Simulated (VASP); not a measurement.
All values below come from PBE GGA, VASP's PBE PAW potentials (set 64) (plane waves; VASP).

VASP ran on this input.

### KPOINTS
```
Automatic mesh
0
Gamma
7 7 7
0 0 0
```

### POSCAR
```
PbSe
4.3930220
  0.0000000000   0.7071067188   0.7071067188
  0.7071067188   0.0000000000   0.7071067188
  0.7071067188   0.7071067188   0.0000000000
Pb Se
1 1
Cart
  0.0000000000   0.0000000000   0.0000000000
  0.7071067188   0.7071067188   0.7071067188
```

**INCAR**
```
ALGO  =  Normal
EDIFF  =  1E-8
ENCUT  =  400
GGA  =  PE
ISMEAR  =  0
LASPH  =  .TRUE.
LCHARG  =  .FALSE.
LEPSILON  =  .TRUE.
LMAXMIX  =  4
LREAL  =  .FALSE.
LWAVE  =  .FALSE.
NELM  =  100
PREC  =  Accurate
SIGMA  =  0.01
SYSTEM  =  PbSe
```

POTCAR, in this order: Pb_d Se (PBE.64 set). Program: vasp_std.

What VASP printed:

File OUTCAR:
```


 HEAD OF MICROSCOPIC STATIC DIELECTRIC TENSOR (INDEPENDENT PARTICLE, excluding Hartree and local field effects)
 ------------------------------------------------------
          19.579535     0.000000    -0.000000
           0.000000    19.579535    -0.000000
          -0.000000     0.000000    19.579535
 ------------------------------------------------------

 MACROSCOPIC STATIC DIELECTRIC TENSOR (including local field effects in DFT)
 ------------------------------------------------------
          18.965469    -0.000000     0.000000
          -0.000000    18.965469     0.000000
          -0.000000    -0.000000    18.965469
 ------------------------------------------------------

 PIEZOELECTRIC TENSOR (including local field effects)  for field in x, y, z        (e  Angst)
          XX          YY          ZZ          XY          YZ          ZX
  --------------------------------------------------------------------------------
  x     0.00000     0.00000     0.00000     0.00000     0.00000     0.00000
  y     0.00000     0.00000     0.00000     0.00000     0.00000     0.00000
  z     0.00000     0.00000     0.00000     0.00000     0.00000     0.00000

 PIEZOELECTRIC TENSOR (including local field effects)  for field in x, y, z        (C/m^2)
          XX          YY          ZZ          XY          YZ          ZX
  --------------------------------------------------------------------------------
  x     0.00000     0.00000     0.00000     0.00000     0.00000     0.00000
  y     0.00000     0.00000     0.00000     0.00000     0.00000     0.00000
  z     0.00000     0.00000     0.00000     0.00000     0.00000     0.00000

 BORN EFFECTIVE CHARGES (including local field effects) (in |e|, cummulative output)
 ---------------------------------------------------------------------------------
 ion    1
    1     4.72726     0.00000     0.00000
    2     0.00000     4.72726     0.00000
    3     0.00000     0.00000     4.72726
 ion    2
    1    -4.72726     0.00000     0.00000
    2     0.00000    -4.72726     0.00000
    3     0.00000     0.00000    -4.72726
```
(Selected blocks of OUTCAR.)

**OUTCAR**
```
 val. band max:        4.2928758024   @ k =   0.4286   0.0000   0.0000

 cond. band min:       5.2042829264   @ k =   0.4286   0.0000   0.0000


 Fermi energy:         4.3396664468

 k-point     1 :       0.0000    0.0000    0.0000
  band No.  band energies     occupation
      1     -12.2406      2.00000
      2     -12.2406      2.00000
      3     -12.2406      2.00000
      4     -12.2346      2.00000
      5     -12.2346      2.00000
      6      -8.6987      2.00000
      7      -1.8436      2.00000
      8       2.8491      2.00000
      9       2.8491      2.00000
     10       2.8491      2.00000
     11       9.1415      0.00000
     12       9.1415      0.00000
     13       9.1415      0.00000
     14      11.1405      0.00000

 k-point     2 :       0.1429    0.0000    0.0000
  band No.  band energies     occupation
      1     -12.2402      2.00000
      2     -12.2402      2.00000
      3     -12.2398      2.00000
      4     -12.2334      2.00000
      5     -12.2334      2.00000
      6      -8.5573      2.00000
      7      -2.2715      2.00000
      8       2.8987      2.00000
      9       2.8987      2.00000
     10       3.1384      2.00000
     11       7.9263      0.00000
     12       8.3749      0.00000
     13       8.3749      0.00000
     14      10.9377      0.00000

 k-point     3 :       0.2857    0.0000    0.0000
  band No.  band energies     occupation
      1     -12.2478      2.00000
      2     -12.2478      2.00000
      3     -12.2385      2.00000
      4     -12.2225      2.00000
      5     -12.2225      2.00000
      6      -8.1860      2.00000
      7      -3.1752      2.00000
      8       3.0401      2.00000
      9       3.0401      2.00000
     10       3.7058      2.00000
     11       6.3432      0.00000
     12       7.1930      0.00000
     13       7.1930      0.00000
     14      11.3134      0.00000

 k-point     4 :       0.4286    0.0000    0.0000
  band No.  band energies     occupation
...
```

The 7 × 7 × 7 mesh misses the L point, where PbSe has its band edges, so the band edges printed here lie too far apart to give the PBE gap. The dielectric response isn't converged in the k-mesh either. Unless said otherwise, spin-orbit coupling is left out, though it shifts the bands of the heavy elements here.

The compound is PbSe in the rock salt structure. It was relaxed first.
